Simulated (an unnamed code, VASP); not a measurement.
# Cross-check of GaSi2As (GaAs/Si(110) interface) between VASP and the unnamed code, part 2 of 2

Wanted: the spread between two codes on one cell, functional and k mesh. Of the first pair: The structure shown is the start of the unnamed-code relaxation below; VASP solves that cell, so the two are compared at the walk's first step.

VASP 6.6.1 and the unnamed code.

So far. Step 3 (VASP: single point, PBE, start cell, pair 1): The run ends at a pressure of -1.18 GPa, with forces up to 0.46 eV/Å.

## 6. VASP: single point, PBE, cell relaxed in part, pair 2

Level of this step: PBE; plane waves and PAW (Ga_d, As, Si) (VASP).

The same cell, functional, mesh and smearing now go to VASP, with its own data sets.

The input, INCAR:

```
SYSTEM = GaSi2As
PREC = Accurate
ENCUT = 500
EDIFF = 1E-06
NELM = 120
ISMEAR = -1
SIGMA = 0.01
LREAL = Auto
ALGO = Normal
GGA = PE
NBANDS = 128
LORBIT = 11
LWAVE = .FALSE.
LCHARG = .FALSE.
ISIF = 2
LASPH = .TRUE.
GGA_COMPAT = .FALSE.
EFERMI = MIDGAP
KPAR = 4
```

The input, POSCAR:

```
GaSi2As
1.0
    3.9972746340      0.0000000000      0.0000000000
    0.0000000000      5.6530000000      0.0000000000
    0.0000000000      0.0000000000     31.6489394236
Ga As Si
8 8 16
Direct
    0.0000000000      0.0029822309      0.9976650005
    0.5000000000      0.4849230406      0.0644125140
    0.0000000000      0.9864385638      0.1296791517
    0.5000000000      0.4861505629      0.1939082308
    0.0000000000      0.9861505629      0.2591918076
    0.5000000000      0.4864385638      0.3234208867
    0.0000000000      0.9849230406      0.3886875244
    0.5000000000      0.5029822309      0.4554350379
    0.5000000000      0.7395151155      0.9997944578
    0.0000000000      0.2305413323      0.0647852739
    0.5000000000      0.7327730276      0.1291047138
    0.0000000000      0.2325935982      0.1944053567
    0.5000000000      0.7325935982      0.2586946817
    0.0000000000      0.2327730276      0.3239953246
    0.5000000000      0.7305413323      0.3883147645
    0.0000000000      0.2395151155      0.4533055806
    0.0000000000      0.0040233921      0.5168288980
    0.5000000000      0.7654086852      0.5163276274
    0.5000000000      0.5118387315      0.5763525869
    0.0000000000      0.2685688856      0.5756684254
    0.0000000000      0.0109834317      0.6358197547
    0.5000000000      0.7661124867      0.6364822958
    0.5000000000      0.5111468278      0.6966768982
    0.0000000000      0.2660000878      0.6961529553
    0.0000000000      0.0111468278      0.7564231402
    0.5000000000      0.7660000878      0.7569470831
    0.5000000000      0.5109834317      0.8172802837
    0.0000000000      0.2661124867      0.8166177426
    0.0000000000      0.0118387315      0.8767474515
    0.5000000000      0.7685688856      0.8774316130
    0.5000000000      0.5040233921      0.9362711404
    0.0000000000      0.2654086852      0.9367724110
```

The input, KPOINTS:

```
Automatic mesh
0
Gamma
8 6 1
0 0 0
```

Potentials, in the order of the species: Ga_d, As and Si (PBE family, release 64).

The run is started by

```bash
mpirun -np 4 vasp_std
```

The program printed:

```text
[... set-up lines as in an earlier step ...]
 entering main loop
       N       E                     dE             d eps       ncg     rms          rms(c)
DAV:   1     0.196332436411E+04    0.19633E+04   -0.77984E+04  5264   0.181E+03
DAV:   2     0.236933011358E+03   -0.17264E+04   -0.16640E+04  5712   0.504E+02
DAV:   3    -0.116802925773E+03   -0.35374E+03   -0.32638E+03  6344   0.177E+02
DAV:   4    -0.152407387188E+03   -0.35604E+02   -0.34820E+02  6512   0.526E+01
[...]
DAV:  15    -0.152212033237E+03   -0.84948E-06   -0.70622E-05  7680   0.753E-02    0.713E-03
DAV:  16    -0.152212037209E+03   -0.39725E-05   -0.33728E-05  5768   0.351E-02    0.300E-03
DAV:  17    -0.152212038054E+03   -0.84509E-06   -0.68393E-06  4304   0.213E-02
   1 F= -.15221204E+03 E0= -.15221204E+03  d E =-.398721E-12
```

OUTCAR, selected parts (step 6):

```text
  Total       -7.9146279     -6.9478933      0.3160441      0.0000000      0.0000000      0.0000000
  in kB      -17.7312335    -15.5654466      0.7080373      0.0000000      0.0000000      0.0000000
  external PRESSURE =     -10.8628809 kB  Pullay stress =       0.0000000 kB

 POSITION                                       TOTAL-FORCE (eV/Angst)
 -----------------------------------------------------------------------------------
      0.00000      0.01686     31.57504         0.000000      0.009537     -0.012725
      1.99864      2.74127      2.03859         0.000000      0.004159     -0.001775
      0.00000      5.57634      4.10421         0.000000      0.002301      0.000363
      1.99864      2.74821      6.13699         0.000000      0.002151     -0.000660
      0.00000      5.57471      8.20315         0.000000      0.002151      0.000660
      1.99864      2.74984     10.23593         0.000000      0.002301     -0.000363
      0.00000      5.56777     12.30155         0.000000      0.004159      0.001775
      1.99864      2.84336     14.41404         0.000000      0.009537      0.012725
      1.99864      4.18048     31.64243         0.000000      0.001881      0.006128
      0.00000      1.30325      2.05039         0.000000      0.000629      0.000748
      1.99864      4.14237      4.08603         0.000000      0.003510     -0.002108
      0.00000      1.31485      6.15272         0.000000      0.003281      0.001243
      1.99864      4.14135      8.18741         0.000000      0.003281     -0.001243
      0.00000      1.31587     10.25411         0.000000      0.003510      0.002108
[...]
-----------------------------------------------------------------------------------
    total drift:                                0.000000     -0.016125      0.000105

  FREE ENERGIE OF THE ION-ELECTRON SYSTEM (eV)
  ---------------------------------------------------
  free  energy   TOTEN  =      -152.2120380545 eV

  energy  without entropy=     -152.2120380545  energy(sigma->0) =     -152.21203805

[... 1 part as in an earlier step ...]

[... 2 further parts left out ...]
[key lines of the parts left out:]
E-fermi :   4.7889
```

The run ends at a pressure of -1.09 GPa, with forces up to 0.026 eV/Å.

## 7. Differences

What differs besides the data sets and the points named for the pairs above, as far as they apply: the data sets hold 288 valence electrons in the unnamed code (on its default PAW (the set named soft_2) files) and 208 in VASP; the cutoff is 420 eV in the unnamed code and 500 eV in VASP (PREC = Accurate, projectors in real space). Total energies have different zeros and are not compared.

Compared:

```
              quantity  unnamed  VASP  difference
        pressure (GPa)   -1.15  -1.09       -0.06
gap on the k mesh (eV)   0.496  0.494      +0.002
```

The largest component of a force difference here is 20 meV/Å. A gap on the mesh is an upper bound, since the band edges may lie between its points.

## 8. Outcome

- r.m.s. force difference (single point, PBE, start cell, pair 1): 4.1 meV/Å
- difference in gap on the k mesh (single point, PBE, cell relaxed in part, pair 2): 0.0018 eV

In words: The r.m.s. force difference is 4.1 meV/Å (single point, PBE, start cell, pair 1), within the 12 meV/Å picked in this series as the mark of a large difference. The data sets hold unlike numbers of valence electrons (288 in the unnamed code and 208 in VASP), so part of the differences may come from the potentials. Such differences can come from data sets, numerical settings and the points named under the comparisons, not from the functional's error against experiment.

[Lines on the potential files, build, host, timing and source positions are cut from VASP's logs without a mark.]

[Logs are printed without paths, hosts, clocks, repeated set-up lines and the standing remarks that a program may print on its own settings, such as how far it seeks lower states.]

[Hosts, paths, dates, database ids (printed as entryN), source tags and the programs' standing remarks are cut or masked in the printed files.]

[VASP runs that did not converge can be left out without a line of their own.]
